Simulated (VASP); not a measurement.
# B9BrN9 in VASP: single point with PBE

Aim: the single point of B9BrN9 with PBE.

All numbers are computed with VASP 6.6.1; they aren't measurements. Logs are shortened: lines on timing, memory, paths and dates and some standing lists are left out, and cuts for length are marked.

## 1. The cell of the first run

The cell holds a slab with vacuum, 19 atoms: a = 7.530 Å, b = 7.530 Å, c = 12.000 Å, α = 90.00°, β = 90.00°, γ = 120.00°.

## 2. Single point, PBE, collinear spin

The input, INCAR:

```
ALGO = Normal ; EDIFF = 1E-7
ENCUT = 520 ; GGA = PE
ISIF = 2 ; ISMEAR = 0
ISPIN = 2 ; LASPH = T
LCHARG = F ; LORBIT = 11
LREAL = Auto ; LWAVE = F
MAGMOM = 0 0 0 0 0 0 0 0 0 0 0.13 0 0 0 0 0 0 0 0.54 ; NBANDS = 58
NELM = 150 ; PREC = Accurate
SIGMA = 0.02
```

The input, KPOINTS:

```
k-points
0
Gamma
  2 2 1
```

The input, POSCAR:

```
B9BrN9
1.0
    7.5300000000      0.0000000000      0.0000000000
   -3.7650000000      6.5211710000      0.0000000000
    0.0000000000      0.0000000000     12.0000000000
B N Br
9 9 1
Direct
   -0.0094136393     -0.0024339187      0.0792278333
   -0.0094201291      0.3309052929      0.0792197500
   -0.0119371699      0.6629787810      0.0821042500
    0.3251968801      0.0001130165      0.0820800000
    0.3240761243      0.3309811995      0.0786712500
    0.3251981539      0.6629747939      0.0820732500
    0.6572802592     -0.0024139836      0.0792763333
    0.6571925933      0.3309851866      0.0786734167
    0.6571938602      0.6640982118      0.0786824167
    0.2128899733      0.1088559095      0.0787775833
    0.2128847714      0.4419209372      0.0787565000
    0.2128246609      0.7753587508      0.0853652500
    0.5462548479      0.1088579030      0.0787842500
    0.5461536970      0.4420210726      0.0786292500
    0.5462568616      0.7752932717      0.0787862500
    0.8794894213      0.1086890683      0.0788034167
    0.8793012759      0.4419244642      0.0788057500
    0.8793023327      0.7752702697      0.0788312500
    0.2129715748      0.7754802013      0.3169515833
```

Potentials or basis: VASP PAW PBE potentials, release 64 (B, N, Br).

Command:

```console
cat potpaw_PBE.64/B/POTCAR potpaw_PBE.64/N/POTCAR potpaw_PBE.64/Br/POTCAR > POTCAR
mpirun -np 1 vasp_std > vasp.out
```

OUTCAR:

```text
EDIFF = 1E-7
   ENCUT = 520
   GGA = PE
   ISIF = 2
   ISMEAR = 0
   ISPIN = 2
   LASPH = T
   LORBIT = 11
   LREAL = Auto
   NELM = 150
   PREC = Accurate

 ion  position               nearest neighbor table
   1  0.991  0.998  0.079-  16 1.45  18 1.45  10 1.45
   2  0.991  0.331  0.079-  16 1.45  17 1.45  11 1.45
   3  0.988  0.663  0.082-  18 1.44  17 1.44  12 1.47
   4  0.325  0.000  0.082-  10 1.44  13 1.44  12 1.47
   5  0.324  0.331  0.079-  14 1.45  10 1.45  11 1.45
   6  0.325  0.663  0.082-  11 1.44  15 1.44  12 1.47
[... 10 lines left out ...]
  17  0.879  0.442  0.079-   3 1.44   8 1.45   2 1.45
  18  0.879  0.775  0.079-   3 1.44   9 1.45   1 1.45
  19  0.213  0.775  0.317-

  LATTYP: Found a hexagonal cell.
 ALAT       =     7.5300000000
 C/A-ratio  =     1.5936254980

  Lattice vectors:

 A1 = (   7.5300000000,   0.0000000000,   0.0000000000)
 A2 = (  -3.7650000000,   6.5211710000,   0.0000000000)
 A3 = (   0.0000000000,   0.0000000000,  12.0000000000)

Analysis of symmetry for initial positions (statically):
=====================================================================
 Subroutine PRICEL returns:
 Original cell was already a primitive cell.

 Routine SETGRP: Setting up the symmetry group for a
 hexagonal supercell.

 Subroutine GETGRP returns: Found  1 space group operations
 (whereof  1 operations were pure point group operations)
 out of a pool of 24 trial point group operations.

The static configuration has the point symmetry C_1 .

Analysis of symmetry for dynamics (positions and initial velocities):
=====================================================================
 Subroutine PRICEL returns:
 Original cell was already a primitive cell.

 Routine SETGRP: Setting up the symmetry group for a
 hexagonal supercell.

 Subroutine GETGRP returns: Found  1 space group operations
 (whereof  1 operations were pure point group operations)
 out of a pool of 24 trial point group operations.

The dynamic configuration has the point symmetry C_1 .

Analysis of structural, dynamic, and magnetic symmetry:
=====================================================================
 Subroutine PRICEL returns:
 Original cell was already a primitive cell.

 Routine SETGRP: Setting up the symmetry group for a
 hexagonal supercell.

 Subroutine GETGRP returns: Found  1 space group operations
 (whereof  1 operations were pure point group operations)
 out of a pool of 24 trial point group operations.

The overall configuration has the point symmetry C_1 .

 Subroutine INISYM returns: Found  1 space group operations
 (whereof  1 operations are pure point group operations),
 and found     1 'primitive' translations

----------------------------------------------------------------------------------------

                                     Primitive cell

  volume of cell :     589.2530

  direct lattice vectors                    reciprocal lattice vectors
     7.530000000  0.000000000  0.000000000     0.132802125  0.076673346  0.000000000
    -3.765000000  6.521171000  0.000000000     0.000000000  0.153346692  0.000000000
     0.000000000  0.000000000 12.000000000     0.000000000  0.000000000  0.083333333

  length of vectors
     7.530000000  7.529999748 12.000000000     0.153346687  0.153346692  0.083333333

  position of ions in fractional coordinates (direct lattice)
     0.990586361  0.997566081  0.079227833
     0.990579871  0.330905293  0.079219750
     0.988062830  0.662978781  0.082104250
     0.325196880  0.000113017  0.082080000
     0.324076124  0.330981200  0.078671250
     0.325198154  0.662974794  0.082073250
[... 11 lines left out ...]
     0.879302333  0.775270270  0.078831250
     0.212971575  0.775480201  0.316951583

  ion indices of the primitive-cell ions
   primitive index   ion index
                 1           1
                 2           2
                 3           3
                 4           4
                 5           5
                 6           6
[... 11 lines left out ...]
                18          18
                19          19

----------------------------------------------------------------------------------------

 KPOINTS: k-points

Automatic generation of k-mesh.
 Grid dimensions read from file:
 generate k-points for:    2    2    1

 Generating k-lattice:

  Cartesian coordinates                     Fractional coordinates (reciprocal lattice)
     0.066401062  0.038336673  0.000000000     0.500000000 -0.000000000  0.000000000
     0.000000000  0.076673346  0.000000000     0.000000000  0.500000000  0.000000000
     0.000000000  0.000000000  0.083333333     0.000000000  0.000000000  1.000000000

  Length of vectors
     0.076673343  0.076673346  0.083333333

  Shift w.r.t. Gamma in fractional coordinates (k-lattice)
     0.000000000  0.000000000  0.000000000

 Subroutine IBZKPT returns following result:
 ===========================================

 Found      4 irreducible k-points:

 Following reciprocal coordinates:
            Coordinates               Weight
  0.000000  0.000000  0.000000      1.000000
  0.500000  0.000000  0.000000      1.000000
  0.000000  0.500000  0.000000      1.000000
  0.500000  0.500000  0.000000      1.000000
   k-points           NKPTS =      4   k-points in BZ     NKDIM =      4   number of bands    NBANDS=     58
   number of dos      NEDOS =    301   number of ions     NIONS =     19
   total plane-waves  NPLWV = 282240
   dimension x,y,z NGX =    56 NGY =   56 NGZ =   90
   dimension x,y,z NGXF=   112 NGYF=  112 NGZF=  180
   ions per type =               9   9   1
   NGX,Y,Z   is equivalent  to a cutoff of  12.36, 12.36, 12.47 a.u.
   NGXF,Y,Z  is equivalent  to a cutoff of  24.73, 24.73, 24.94 a.u.
 SYSTEM =  unknown system
   PREC   = accura    normal or accurate (medium, high low for compatibility)
   ISTART =      0    job   : 0-new  1-cont  2-samecut
   ICHARG =      2    charge: 1-file 2-atom 10-const
   ISPIN  =      2    spin polarized calculation?
   LNONCOLLINEAR =      F non collinear calculations
   LSORBIT =      F    spin-orbit coupling
   LASPH  =      T    aspherical Exc in radial PAW
   ENCUT  =  520.0 eV  38.22 Ry    6.18 a.u.  14.00 14.00 22.31*2*pi/ulx,y,z
   NELM   =    150;   NELMIN=  2; NELMDL= -5     # of ELM steps
   EDIFF  = 0.1E-06   stopping-criterion for ELM
   LREAL  =      T    real-space projection
   EDIFFG = 0.1E-05   stopping-criterion for IOM
   NSW    =      0    number of steps for IOM
   IBRION =     -1    ionic relax: 0-MD 1-quasi-New 2-CG
   NFREE  =      0    steps in history (QN), initial steepest desc. (CG)
   ISIF   =      2    stress and relaxation
   ISYM   =      2    0-nonsym 1-usesym 2-fastsym
   POTIM  = 0.5000    time-step for ionic-motion
   TEBEG  =    0.0;   TEEND  =   0.0 temperature during run
   PSTRESS=    0.0 pullay stress
   NELECT =      79.0000    total number of electrons
   NUPDOWN=      -1.0000    fix difference up-down
   EMIN   =  10.00;   EMAX   =-10.00  energy-range for DOS
   EFERMI =   0.00;   METHOD = LEGACY
   ISMEAR =     0;   SIGMA  =   0.02  broadening in eV -4-tet -1-fermi 0-gaus
   EFERMI_NEDOS =   21; number of points for ismear=-14 and -15
   IALGO  =     38    algorithm
   IMIX   =      4    mixing-type and parameters
     AMIX     =   0.40;   BMIX     =  1.00
     AMIX_MAG =   1.60;   BMIX_MAG =  1.00
  volume/ion in A,a.u.               =      31.01       209.29
  Fermi-wavevector in a.u.,A,eV,Ry     =   0.837883  1.583369  9.551937  0.702048
  Thomas-Fermi vector in A             =   1.951846
   LORBIT       =     11    0 simple, 1 ext, 2 COOP (PROOUT), +10 PAW based schemes
   GGA     = PE    functional components
   LHFCALC =     F    Hartree Fock is set to
   AEXX    =    0.0000 exact exchange contribution
   IVDW    =     0    specifies the selected vdW correction
   LEPSILON=     F    determine dielectric tensor
   LRPA    =     F    only Hartree local field effects (RPA)
 spin polarized calculation
 Gauss-broadening in eV      SIGMA  =   0.02
  energy-cutoff  :      520.00
  volume of cell :      589.25
 maximum number of plane-waves:     15874
   NGX = 29   NGY = 29   NGZ = 45

 number of electron      78.9999994 magnetization       1.0000000

 Free energy of the ion-electron system (eV)
  ---------------------------------------------------
  ext. energy  EPLUGINS =         0.00000000
  ---------------------------------------------------
  free energy    TOTEN  =      -159.00782961 eV

  energy without entropy =     -159.00782961  energy(sigma->0) =     -159.00782961

 E-fermi :  -3.5557     XC(G=0):  -4.1249

 val. band max:       -3.6756141430   @ k =   0.0000   0.0000   0.0000
 cond. band min:      -3.1563466424   @ k =   0.5000   0.0000   0.0000
 fundamental gap:      0.5192675007
 Fermi energy:        -3.5557444908

 spin component 1

 k-point     1 :       0.0000    0.0000    0.0000
  band No.  band energies     occupation
      1     -21.3983      1.00000
      2     -19.6917      1.00000
      3     -19.4301      1.00000
      4     -19.4295      1.00000
      5     -19.4163      1.00000
      6     -19.4159      1.00000
[... 43 lines left out ...]
     50       3.3880      0.00000
     51       3.3915      0.00000
[... 160 lines left out ...]
     50       3.7354      0.00000
     51       3.9090      0.00000
 Fermi energy:        -3.5557444908

 spin component 2

 k-point     1 :       0.0000    0.0000    0.0000
  band No.  band energies     occupation
      1     -21.3609      1.00000
      2     -19.5189      1.00000
      3     -19.4252      1.00000
      4     -19.4245      1.00000
      5     -19.4116      1.00000
      6     -19.4111      1.00000
[... 43 lines left out ...]
     50       3.4030      0.00000
     51       3.4103      0.00000
[... 160 lines left out ...]
     50       3.8492      0.00000
     51       3.9378      0.00000
 [bands above 51 left out]

------------------------ aborting loop because EDIFF is reached ----------------------------------------

  FORCE on cell =-STRESS in cart. coord.  units (eV):
  Direction    XX          YY          ZZ          XY          YZ          ZX
  --------------------------------------------------------------------------------------
  -------------------------------------------------------------------------------------
  Total        1.2668682      1.2717254     -0.2039535     -0.0012728      0.0004249      0.0018289
  in kB        3.4446111      3.4578179     -0.5545490     -0.0034608      0.0011554      0.0049728
  external PRESSURE =       2.1159600 kB  Pullay stress =       0.0000000 kB

 VOLUME and BASIS-vectors are now :
 -----------------------------------------------------------------------------
  energy-cutoff  :      520.00
  volume of cell :      589.25
      direct lattice vectors                 reciprocal lattice vectors
     7.530000000  0.000000000  0.000000000     0.132802125  0.076673346  0.000000000
    -3.765000000  6.521171000  0.000000000     0.000000000  0.153346692  0.000000000
     0.000000000  0.000000000 12.000000000     0.000000000  0.000000000  0.083333333

 POSITION                                       TOTAL-FORCE (eV/Angst)
 -----------------------------------------------------------------------------------
      3.70328      6.50530      0.95073        -0.000668      0.003836      0.001966
      6.21321      2.15789      0.95064         0.003642     -0.000879      0.000689
      4.94400      4.32340      0.98525         0.002763      0.002190     -0.002514
      2.44831      0.00074      0.98496         0.000112     -0.003516     -0.002578
      1.19415      2.15838      0.94405        -0.004257     -0.001072     -0.001073
     -0.04736      4.32337      0.98488        -0.004736      0.002775     -0.002352
[... 11 lines left out ...]
      3.70225      5.05567      0.94598         0.001406      0.002228     -0.001840
     -1.31601      5.05704      3.80342         0.001390     -0.005268     -0.002136
 -----------------------------------------------------------------------------------
    total drift:                               -0.004277     -0.004963     -0.002790

  FREE ENERGIE OF THE ION-ELECTRON SYSTEM (eV)
  ---------------------------------------------------
  free  energy   TOTEN  =      -159.0078296075 eV

  energy  without entropy=     -159.0078296075  energy(sigma->0) =     -159.00782961

 total charge

# of ion       s       p       d       tot
------------------------------------------
    1        0.740   1.413   0.000   2.154
    2        0.740   1.413   0.000   2.154
    3        0.741   1.412   0.000   2.152
    4        0.741   1.412   0.000   2.152
    5        0.741   1.418   0.000   2.159
    6        0.740   1.412   0.000   2.152
[... 11 lines left out ...]
   18        1.225   2.793   0.000   4.018
   19        1.625   3.110   0.004   4.739
--------------------------------------------------
tot         19.320  40.908   0.004  60.232

 magnetization (x)

# of ion       s       p       d       tot
------------------------------------------
    1       -0.000   0.000   0.000   0.000
    2       -0.000   0.000   0.000   0.000
    3       -0.001   0.000   0.000  -0.001
    4       -0.001   0.000   0.000  -0.001
    5       -0.000  -0.001   0.000  -0.001
    6       -0.001   0.000   0.000  -0.001
[... 11 lines left out ...]
   18        0.000   0.003   0.000   0.003
   19        0.018   0.491   0.001   0.510
--------------------------------------------------
tot          0.025   0.678   0.001   0.704
```

Run time: 19 min. Hardware: 1 thread of AMD EPYC 9R45, shared host; peak memory 0.88 GiB.

Results:

```yaml
Free_energy: -159.0078 eV
Largest_force: 0.006 eV/Å
Band_gap_on_the_k_mesh: 0.52 eV (least direct gap 0.60 eV)
Net_moment: 1.00 μB per cell
Site_moments: B +0.00, -0.00 (each value once); N +0.00, +0.16, +0.01 (each value once); Br +0.51 μB
Valence_electrons_inside_the_program's_atomic_spheres: B 2.15, 2.16 (each value once); N 4.02, 3.96, 4.01 (each value once); Br 4.74
```

Forces in eV/Å, atoms in the order of the input:
```
B   -0.001  0.004  0.002
B    0.004 -0.001  0.001
B    0.003  0.002 -0.003
B    0.000 -0.004 -0.003
B   -0.004 -0.001 -0.001
B   -0.005  0.003 -0.002
B    0.000  0.001 -0.006
B    0.000 -0.001  0.003
B   -0.003  0.001  0.003
N   -0.001  0.001  0.000
N    0.002  0.000  0.003
N   -0.001 -0.001  0.005
N   -0.001  0.002  0.003
N   -0.001  0.000 -0.002
N    0.002 -0.004  0.003
N    0.000  0.000  0.000
N    0.003  0.000 -0.001
N    0.001  0.002 -0.002
Br   0.001 -0.005 -0.002
```

Caveat: the k points lie up to 0.48 Å⁻¹ apart.
